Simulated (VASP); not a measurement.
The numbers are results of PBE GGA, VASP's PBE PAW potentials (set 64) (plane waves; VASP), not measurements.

VASP ran on this input.

**KPOINTS**
```
Automatic mesh
0
Gamma
1 1 1
0 0 0
```

File POSCAR:
```
Ga35N35Si
1.0
  4.8683178927  -8.4321738171   0.0000000000
  4.8683178927   8.4321738171   0.0000000000
  0.0000000000   0.0000000000  10.5562839806
Ga N Si
35 35 1
Cart
  1.6227710081  -0.9369072650   2.6390709951
  1.6227710081   0.9369072650   0.0000000000
  1.6227710081  -0.9369072650   7.9172129854
  1.5932690017   0.9809232123   5.2653477741
  3.2631409854   1.8491504216   2.6595290735
  3.2455468846   3.7476374921   0.0000000000
  3.2455420163   1.8738145300   7.9172129854
  3.2361753726   3.7976318507   5.2732755434
  4.8683178927   4.6845447571   2.6390709951
  4.8683178927   6.5583592871   0.0000000000
  4.8683178927   4.6845447571   7.9172129854
  4.8683178927   6.5583592871   5.2781419903
  3.2455468846  -3.7476374921   2.6390709951
  3.2455420163  -1.8738145300   0.0000000000
  3.2455468846  -3.7476374921   7.9172129854
  3.2455420163  -1.8738145300   5.2781419903
  4.8683178927  -0.9369156972   2.6390709951
  4.8683178927   0.9369156972   0.0000000000
  4.8683178927  -0.9369156972   7.9172129854
  6.4910937691   1.8738145300   2.6390709951
  6.4910889008   3.7476374921   0.0000000000
  6.4910937691   1.8738145300   7.9172129854
  6.4910889008   3.7476374921   5.2781419903
  4.8683178927  -6.5583592871   2.6390709951
  4.8683178927  -4.6845447571   0.0000000000
  4.8683178927  -6.5583592871   7.9172129854
  4.8683178927  -4.6845447571   5.2781419903
  6.4910889008  -3.7476374921   2.6390709951
  6.4910937691  -1.8738145300   0.0000000000
  6.4910889008  -3.7476374921   7.9172129854
  6.4910937691  -1.8738145300   5.2781419903
  8.1138647773  -0.9369072650   2.6390709951
  8.1138647773   0.9369072650   0.0000000000
  8.1138647773  -0.9369072650   7.9172129854
  8.1138647773   0.9369072650   5.2781419903
  1.6241097955  -0.9553990222   4.6329208008
  1.5944130564   0.9680978759   1.9738139787
  1.6227710081  -0.9369072650   9.9070725158
  1.5831039539   0.9165688617   7.2654468999
  3.2849753912   3.7052489544   2.0149307048
  3.2455420163   1.8738145300   9.9070725158
  3.2310392973   3.7020194318   7.2492852291
  4.8390593022   4.6471396341   4.5992990364
  4.8683178927   6.5583592871   1.9898595303
  4.8683178927   4.6845447571   9.9070725158
  4.8683178927   6.5583592871   7.2680015206
  3.2455468846  -3.7476374921   4.6289305255
  3.2455420163  -1.8738145300   1.9898595303
  3.2455468846  -3.7476374921   9.9070725158
  3.2455420163  -1.8738145300   7.2680015206
  4.9159933298  -0.9636709847   4.6180258841
  4.8258612924   0.9698264716   1.9684513864
  4.8683178927  -0.9369156972   9.9070725158
  4.8927714535   0.9522369570   7.2443660008
  6.4822090890   1.8437538303   4.6133600066
  6.4910889008   3.7476374921   1.9898595303
  6.4910937691   1.8738145300   9.9070725158
  6.4910889008   3.7476374921   7.2680015206
  4.8683178927  -6.5583592871   4.6289305255
  4.8683178927  -4.6845447571   1.9898595303
  4.8683178927  -6.5583592871   9.9070725158
  4.8683178927  -4.6845447571   7.2680015206
  6.4910889008  -3.7476374921   4.6289305255
  6.4910937691  -1.8738145300   1.9898595303
  6.4910889008  -3.7476374921   9.9070725158
  6.4910937691  -1.8738145300   7.2680015206
  8.1138647773  -0.9369072650   4.6289305255
  8.1138647773   0.9369072650   1.9898595303
  8.1138647773  -0.9369072650   9.9070725158
  8.1138647773   0.9369072650   7.2680015206
  4.8181693501   0.9622206508   5.3141283624
```

### INCAR
```
SYSTEM = Ga35N35Si
PREC = Normal; ENCUT = 400; LREAL = Auto
LASPH = T; ISYM = 0; NELECT = 283.0
EDIFF = 1E-5; NELM = 100; NELMIN = 4
ALGO = Fast; LMAXMIX = 4
ISMEAR = 0; SIGMA = 0.05
GGA = PE
ISPIN = 2; MAGMOM = 71*0.0141; NUPDOWN = 1
IBRION = 2; NSW = 70; ISIF = 2
EDIFFG = -0.03
LWAVE = T; LCHARG = F; LORBIT = 10
```

POTCAR, in this order: Ga N Si (PBE.64 set). Program: vasp_gam.

The resulting files:

### OSZICAR
```
...
RMM:   3    -0.429630010807E+03    0.26241E-04   -0.10859E-03   747   0.698E-02    0.412E-02
RMM:   4    -0.429629978990E+03    0.31817E-04   -0.27279E-04   709   0.329E-02    0.145E-02
RMM:   5    -0.429629983238E+03   -0.42478E-05   -0.71732E-05   599   0.154E-02
   7 F= -.42962998E+03 E0= -.42962998E+03  d E =-.552702E-01  mag=     1.0000
       N       E                     dE             d eps       ncg     rms          rms(c)
DAV:   1    -0.429639227868E+03   -0.92489E-02   -0.12942E+00   720   0.293E+00    0.235E-01
RMM:   2    -0.429641105834E+03   -0.18780E-02   -0.24962E-02   712   0.350E-01    0.102E-01
RMM:   3    -0.429641244120E+03   -0.13829E-03   -0.37567E-03   764   0.130E-01    0.733E-02
RMM:   4    -0.429641167545E+03    0.76575E-04   -0.67349E-04   713   0.566E-02    0.275E-02
RMM:   5    -0.429641180122E+03   -0.12578E-04   -0.19585E-04   784   0.274E-02    0.135E-02
RMM:   6    -0.429641181299E+03   -0.11764E-05   -0.32817E-05   504   0.120E-02
   8 F= -.42964118E+03 E0= -.42964118E+03  d E =-.111981E-01  mag=     1.0000
       N       E                     dE             d eps       ncg     rms          rms(c)
DAV:   1    -0.429642034751E+03   -0.85463E-03   -0.24631E-01   800   0.128E+00    0.103E-01
RMM:   2    -0.429642400014E+03   -0.36526E-03   -0.47852E-03   712   0.153E-01    0.455E-02
RMM:   3    -0.429642430158E+03   -0.30144E-04   -0.74436E-04   771   0.574E-02    0.327E-02
RMM:   4    -0.429642416756E+03    0.13402E-04   -0.12795E-04   711   0.248E-02    0.123E-02
RMM:   5    -0.429642418936E+03   -0.21804E-05   -0.32333E-05   492   0.119E-02
   9 F= -.42964242E+03 E0= -.42964242E+03  d E =-.124357E-01  mag=     1.0000
       N       E                     dE             d eps       ncg     rms          rms(c)
DAV:   1    -0.429646589525E+03   -0.41728E-02   -0.12909E+00   720   0.294E+00    0.220E-01
RMM:   2    -0.429648416606E+03   -0.18271E-02   -0.24180E-02   712   0.344E-01    0.965E-02
RMM:   3    -0.429648617833E+03   -0.20123E-03   -0.40576E-03   787   0.131E-01    0.723E-02
RMM:   4    -0.429648526356E+03    0.91477E-04   -0.63799E-04   715   0.563E-02    0.249E-02
RMM:   5    -0.429648532873E+03   -0.65171E-05   -0.16242E-04   760   0.269E-02    0.132E-02
RMM:   6    -0.429648533547E+03   -0.67345E-06   -0.47742E-05   566   0.132E-02
  10 F= -.42964853E+03 E0= -.42964853E+03  d E =-.611461E-02  mag=     1.0000
       N       E                     dE             d eps       ncg     rms          rms(c)
DAV:   1    -0.429648633013E+03   -0.10014E-03   -0.48103E-02   832   0.568E-01    0.431E-02
RMM:   2    -0.429648704121E+03   -0.71108E-04   -0.90131E-04   712   0.665E-02    0.197E-02
RMM:   3    -0.429648712674E+03   -0.85525E-05   -0.15523E-04   714   0.255E-02    0.143E-02
RMM:   4    -0.429648710084E+03    0.25898E-05   -0.23230E-05   455   0.109E-02
  11 F= -.42964871E+03 E0= -.42964871E+03  d E =-.629115E-02  mag=     1.0000
       N       E                     dE             d eps       ncg     rms          rms(c)
DAV:   1    -0.429650466610E+03   -0.17539E-02   -0.72038E-01   720   0.220E+00    0.151E-01
RMM:   2    -0.429651472891E+03   -0.10063E-02   -0.12563E-02   712   0.248E-01    0.653E-02
RMM:   3    -0.429651595063E+03   -0.12217E-03   -0.20342E-03   776   0.935E-02    0.496E-02
RMM:   4    -0.429651552002E+03    0.43061E-04   -0.32089E-04   715   0.403E-02    0.166E-02
RMM:   5    -0.429651556396E+03   -0.43939E-05   -0.82628E-05   689   0.190E-02
  12 F= -.42965156E+03 E0= -.42965156E+03  d E =-.284631E-02  mag=     1.0000
       N       E                     dE             d eps       ncg     rms          rms(c)
DAV:   1    -0.429651607261E+03   -0.55259E-04   -0.39893E-02   848   0.519E-01    0.369E-02
RMM:   2    -0.429651669195E+03   -0.61934E-04   -0.74751E-04   712   0.609E-02    0.170E-02
RMM:   3    -0.429651677551E+03   -0.83564E-05   -0.12672E-04   672   0.233E-02    0.132E-02
RMM:   4    -0.429651675239E+03    0.23124E-05   -0.19828E-05   435   0.101E-02
  13 F= -.42965168E+03 E0= -.42965168E+03  d E =-.296516E-02  mag=     1.0000
       N       E                     dE             d eps       ncg     rms          rms(c)
DAV:   1    -0.429652675966E+03   -0.99841E-03   -0.38898E-01   720   0.161E+00    0.121E-01
RMM:   2    -0.429653240326E+03   -0.56436E-03   -0.72487E-03   712   0.192E-01    0.549E-02
RMM:   3    -0.429653309004E+03   -0.68678E-04   -0.12459E-03   797   0.715E-02    0.396E-02
RMM:   4    -0.429653281008E+03    0.27996E-04   -0.19565E-04   713   0.315E-02    0.121E-02
RMM:   5    -0.429653282218E+03   -0.12098E-05   -0.41294E-05   523   0.141E-02
  14 F= -.42965328E+03 E0= -.42965328E+03  d E =-.160698E-02  mag=     1.0000
       N       E                     dE             d eps       ncg     rms          rms(c)
DAV:   1    -0.429653282108E+03   -0.11001E-05   -0.32045E-04   784   0.475E-02    0.577E-03
RMM:   2    -0.429653283665E+03   -0.15574E-05   -0.15648E-05   436   0.964E-03    0.384E-03
RMM:   3    -0.429653283745E+03   -0.80008E-07   -0.20405E-06   420   0.349E-03    0.263E-03
RMM:   4    -0.429653283729E+03    0.16547E-07   -0.61460E-07   268   0.195E-03
  15 F= -.42965328E+03 E0= -.42965328E+03  d E =-.160849E-02  mag=     1.0000
       N       E                     dE             d eps       ncg     rms          rms(c)
DAV:   1    -0.429653801986E+03   -0.51824E-03   -0.24823E-01   720   0.128E+00    0.949E-02
RMM:   2    -0.429654162875E+03   -0.36089E-03   -0.45187E-03   712   0.151E-01    0.413E-02
RMM:   3    -0.429654204175E+03   -0.41300E-04   -0.73639E-04   779   0.560E-02    0.302E-02
RMM:   4    -0.429654188540E+03    0.15636E-04   -0.11557E-04   715   0.241E-02    0.964E-03
RMM:   5    -0.429654189877E+03   -0.13370E-05   -0.26028E-05   462   0.112E-02
  16 F= -.42965419E+03 E0= -.42965419E+03  d E =-.906148E-03  mag=     1.0000
       N       E                     dE             d eps       ncg     rms          rms(c)
DAV:   1    -0.429654192419E+03   -0.38794E-05   -0.22417E-03   864   0.122E-01    0.101E-02
RMM:   2    -0.429654196775E+03   -0.43556E-05   -0.48953E-05   531   0.159E-02    0.501E-03
RMM:   3    -0.429654197238E+03   -0.46376E-06   -0.70817E-06   410   0.606E-03    0.363E-03
RMM:   4    -0.429654197213E+03    0.24856E-07   -0.14925E-06   318   0.275E-03
  17 F= -.42965420E+03 E0= -.42965420E+03  d E =-.913485E-03  mag=     1.0000
       N       E                     dE             d eps       ncg     rms          rms(c)
DAV:   1    -0.429654468852E+03   -0.27161E-03   -0.12051E-01   720   0.904E-01    0.698E-02
RMM:   2    -0.429654643430E+03   -0.17458E-03   -0.22557E-03   713   0.107E-01    0.299E-02
RMM:   3    -0.429654662947E+03   -0.19517E-04   -0.38514E-04   797   0.400E-02    0.215E-02
RMM:   4    -0.429654654586E+03    0.83611E-05   -0.55767E-05   645   0.169E-02
  18 F= -.42965465E+03 E0= -.42965465E+03  d E =-.457372E-03  mag=     1.0000
       N       E                     dE             d eps       ncg     rms          rms(c)
DAV:   1    -0.429654654745E+03    0.82023E-05   -0.48600E-04   816   0.573E-02    0.743E-03
RMM:   2    -0.429654655469E+03   -0.72421E-06   -0.14628E-05   428   0.878E-03    0.357E-03
RMM:   3    -0.429654655647E+03   -0.17809E-06   -0.24822E-06   415   0.358E-03    0.243E-03
RMM:   4    -0.429654655624E+03    0.22887E-07   -0.47644E-07   221   0.176E-03
  19 F= -.42965466E+03 E0= -.42965466E+03  d E =-.458411E-03  mag=     1.0000
       N       E                     dE             d eps       ncg     rms          rms(c)
DAV:   1    -0.429654760568E+03   -0.10492E-03   -0.11558E-01   720   0.885E-01    0.617E-02
RMM:   2    -0.429654921022E+03   -0.16045E-03   -0.19972E-03   712   0.100E-01    0.265E-02
RMM:   3    -0.429654942245E+03   -0.21223E-04   -0.34655E-04   789   0.383E-02    0.203E-02
RMM:   4    -0.429654934459E+03    0.77858E-05   -0.47646E-05   596   0.159E-02
  20 F= -.42965493E+03 E0= -.42965493E+03  d E =-.278835E-03  mag=     1.0000
```

**OUTCAR**
```
------------------------ aborting loop because EDIFF is reached ----------------------------------------
  FORCE on cell =-STRESS in cart. coord.  units (eV):
  Direction    XX          YY          ZZ          XY          YZ          ZX
  --------------------------------------------------------------------------------------
  Total      -15.7383369    -16.8027099    -22.9835409     -1.2429214     -0.7058001      1.2212785
  in kB      -29.0944318    -31.0620685    -42.4881654     -2.2977073     -1.3047665      2.2576974
  external PRESSURE =     -34.2148886 kB  Pullay stress =       0.0000000 kB
  volume of cell :      866.68
      direct lattice vectors                 reciprocal lattice vectors
     4.868317893 -8.432173817  0.000000000     0.102704879 -0.059296690  0.000000000
     4.868317893  8.432173817  0.000000000     0.102704879  0.059296690  0.000000000
     0.000000000  0.000000000 10.556283981     0.000000000  0.000000000  0.094730305
  FREE ENERGIE OF THE ION-ELECTRON SYSTEM (eV)
  ---------------------------------------------------
  free  energy   TOTEN  =      -429.6549344595 eV

  energy  without entropy=     -429.6549344595  energy(sigma->0) =     -429.65493446

 total charge

# of ion       s       p       d       tot
------------------------------------------
    1        0.991   1.338   0.358   2.687
    2        0.990   1.327   0.353   2.670
    3        0.992   1.329   0.353   2.674
    4        1.026   1.201   0.274   2.501
    5        1.021   1.236   0.302   2.559
    6        0.990   1.326   0.353   2.669
    7        0.993   1.292   0.341   2.626
    8        1.026   1.200   0.274   2.500
    9        0.991   1.339   0.358   2.688
   10        0.990   1.337   0.356   2.684
   11        0.991   1.329   0.353   2.673
   12        0.998   1.315   0.342   2.654
   13        0.990   1.333   0.355   2.678
   14        0.989   1.321   0.349   2.658
   15        0.991   1.336   0.354   2.682
   16        0.987   1.290   0.338   2.615
   17        0.989   1.311   0.346   2.646
   18        0.993   1.343   0.359   2.695
   19        0.992   1.309   0.345   2.647
   20        0.989   1.311   0.346   2.646
   21        0.989   1.321   0.349   2.659
   22        0.992   1.309   0.345   2.647
   23        0.987   1.290   0.338   2.615
   24        0.990   1.337   0.357   2.684
   25        0.990   1.336   0.355   2.681
   26        0.992   1.329   0.352   2.673
   27        0.991   1.334   0.355   2.679
   28        0.990   1.336   0.357   2.683
   29        0.989   1.324   0.350   2.663
   30        0.992   1.329   0.352   2.673
   31        0.998   1.297   0.335   2.630
   32        0.991   1.335   0.356   2.681
   33        0.989   1.323   0.350   2.662
   34        0.991   1.335   0.355   2.681
   35        0.998   1.296   0.335   2.629
   36        1.247   2.421   0.000   3.668
   37        1.242   2.434   0.000   3.676
   38        1.239   2.443   0.000   3.682
   39        1.241   2.435   0.000   3.676
   40        1.242   2.434   0.000   3.676
   41        1.240   2.436   0.000   3.676
   42        1.241   2.435   0.000   3.676
   43        1.247   2.421   0.000   3.668
   44        1.238   2.444   0.000   3.683
   45        1.239   2.443   0.000   3.682
   46        1.239   2.441   0.000   3.681
   47        1.242   2.428   0.000   3.670
   48        1.239   2.439   0.000   3.679
   49        1.238   2.443   0.000   3.681
   50        1.239   2.447   0.000   3.686
   51        1.248   2.451   0.000   3.699
   52        1.241   2.442   0.000   3.684
   53        1.238   2.440   0.000   3.678
   54        1.241   2.472   0.000   3.714
   55        1.248   2.451   0.000   3.699
   56        1.239   2.439   0.000   3.678
   57        1.238   2.440   0.000   3.678
   58        1.239   2.447   0.000   3.686
   59        1.247   2.416   0.000   3.663
   60        1.238   2.448   0.000   3.686
   61        1.239   2.442   0.000   3.681
   62        1.239   2.446   0.000   3.684
   63        1.247   2.416   0.000   3.663
   64        1.239   2.439   0.000   3.678
   65        1.239   2.442   0.000   3.681
   66        1.240   2.443   0.000   3.683
   67        1.241   2.443   0.000   3.684
   68        1.239   2.439   0.000   3.678
   69        1.238   2.447   0.000   3.684
   70        1.240   2.444   0.000   3.683
   71        0.701   0.882   0.000   1.584
--------------------------------------------------
tot         78.921 132.226  12.049 223.196

 magnetization (x)

# of ion       s       p       d       tot
------------------------------------------
    1        0.009   0.000  -0.000   0.009
    2        0.007  -0.000  -0.000   0.006
    3        0.006  -0.000  -0.000   0.006
    4        0.000   0.011   0.000   0.011
    5        0.004   0.003  -0.000   0.006
    6        0.007  -0.000  -0.000   0.006
    7        0.017   0.001  -0.000   0.018
    8        0.000   0.011   0.000   0.011
    9        0.009   0.000  -0.000   0.009
   10        0.007  -0.000  -0.000   0.006
...
```
(Selected blocks of OUTCAR.)

**CONTCAR**
```
Ga35N35Si
   1.00000000000000
     4.8683178927000004   -8.4321738171000007    0.0000000000000000
     4.8683178927000004    8.4321738171000007    0.0000000000000000
     0.0000000000000000    0.0000000000000000   10.5562839805999999
  Ga              N               Si
    35    35     1
Direct
     0.2226917749997945    0.1103230699926521    0.2487360901610187
     0.1109757048885114    0.2218717557098851    0.9987574794178117
     0.2227600816453877    0.1109897190784110    0.7508475662035765
     0.1084795915074778    0.2180718288903953    0.5008772203446868
     0.2197915567993605    0.4430985931226999    0.2397825414082275
     0.1111157684788346    0.5555591647679639    0.9987403948004331
     0.2221643046058386    0.4443747535614987    0.7479763253071194
     0.1084259903234282    0.5568178488025860    0.5007894288666297
     0.2226014090687641    0.7785944368131381    0.2487042765068483
     0.1112263548653171    0.8888294599709686    0.9996389995861130
     0.2228334800208930    0.7782695376951442    0.7507996656870652
     0.1114763295076154    0.8889463207545371    0.5012076784401910
     0.5555693036920044    0.1108586008030294    0.2493932327408371
     0.4445730655701968    0.2225543760618756    0.9998824994126818
     0.5557801965530006    0.1110919404852426    0.7514359306777163
     0.4426674197076143    0.2213296916329618    0.5021065977752139
     0.5538883515345692    0.4448834438901837    0.2496599948848738
     0.4441322284013778    0.5551629953369591    0.9984327025515695
     0.5575513282926463    0.4429024666411801    0.7492201020684327
     0.5539360364924645    0.7752753760135607    0.2496315409606805
     0.4445672756899134    0.8883586168258901    0.9998190956166846
     0.5575361111079632    0.7810256381538830    0.7491669907623816
     0.4427205750173194    0.8877965350013464    0.5021101425470434
     0.8860857484103415    0.1096662029649264    0.2486748814265634
     0.7775597385619974    0.2219694000758137    0.9996018713945704
     0.8889541758128088    0.1118259399313374    0.7509800677398182
     0.7755550782329261    0.2209530300400439    0.5021211818317042
     0.8859957535568670    0.4427637040635433    0.2486781653368549
     0.7773590247186469    0.5555480341249089    0.9996682570502751
     0.8889681279606891    0.4434565887214540    0.7510126112171641
     0.7820384620557305    0.5595909716318607    0.5025574184348204
     0.8891377434817151    0.7777443765786056    0.2489961134133514
     0.7771806600728237    0.8881200797939389    0.9997431113269679
     0.8901927892907043    0.7782639250277555    0.7520928706384877
     0.7820364184797320    0.8888723235477208    0.5025951324618591
     0.2225933261722582    0.1131250215598324    0.4376493864937607
     0.1098851940153316    0.2211901581754929    0.1897626371726810
     0.2221164660208957    0.1114859978877763    0.9387879377492480
     0.1121801465430315    0.2233745443298409    0.6868526088084057
     0.1097857721456015    0.5549413014828926    0.1897265159810281
     0.2230526315566263    0.4446913641275930    0.9359766721769787
     0.1121711322340056    0.5553215177395022    0.6868366486278942
     0.2226522881757213    0.7760475779564742    0.4376055555438963
     0.1112403555645767    0.8887655982145437    0.1882402001609086
     0.2221565980905593    0.7771166285820185    0.9387433783082946
     0.1117456364065501    0.8891375597836586    0.6885948616085610
     0.5542457600763814    0.1103227649436052    0.4385287855557573
     0.4451387160801765    0.2237119691576316    0.1897324866017151
     0.5550425310525202    0.1106759401594560    0.9391909765800265
     0.4446361268845586    0.2222877917439505    0.6885965668698945
     0.5472669435826812    0.4546914582722811    0.4444323288439692
     0.4416984158833745    0.5540119625548743    0.1888485883241502
     0.5547991114476659    0.4451992823108247    0.9364303055591423
     0.4474556688307946    0.5569519137652297    0.6715441303366086
     0.5471964210795018    0.7588601064306161    0.4444409343205678
     0.4450295853030805    0.8875900566725657    0.1897593500141945
     0.5546863079190548    0.7758429858216327    0.9364272327614890
     0.4447327893353343    0.8888207769721106    0.6885429338309434
     0.8872443339770172    0.1106643574062049    0.4379102397963337
     0.7771466650677387    0.2217231842495052    0.1880730147076353
     0.8892517339253047    0.1108456249458587    0.9389109688133337
     0.7776741588134805    0.2219910034009531    0.6892332808856418
     0.8872856691711322    0.4430118089388426    0.4379637263976458
     0.7751733911522416    0.5546264772388643    0.1895308656033436
     0.8893258069768010    0.4448036858404736    0.9389359139170977
     0.7789289742946681    0.5559988416408366    0.6889468221296842
     0.8903478357780951    0.7783718312651224    0.4377754134160449
     0.7752119856923254    0.8869391705230878    0.1896569791997326
     0.8888366032531357    0.7776308487483405    0.9395669876446693
     0.7789409530211563    0.8892493323849286    0.6889547014702261
     0.4626650050713438    0.5644938082646689    0.5056618847881574
```

At this cut-off the stress carries a Pulay error, which pulls relaxed volumes low. The cell is charged, with a uniform compensating background. The supercell is sampled at Γ alone, which is coarse: total energies, pressure and levels can be off, energies of defects by several tenths of an eV.

The cell is a supercell with a defect, built from GaN (wurtzite): Si_Ga-vac_N, charge +1. The unpaired electron isn't bound at the defect: its moment is spread thinly over all atoms of the cell, as for an electron in the host's conduction band. So this run doesn't show a localised +1 state of the defect.
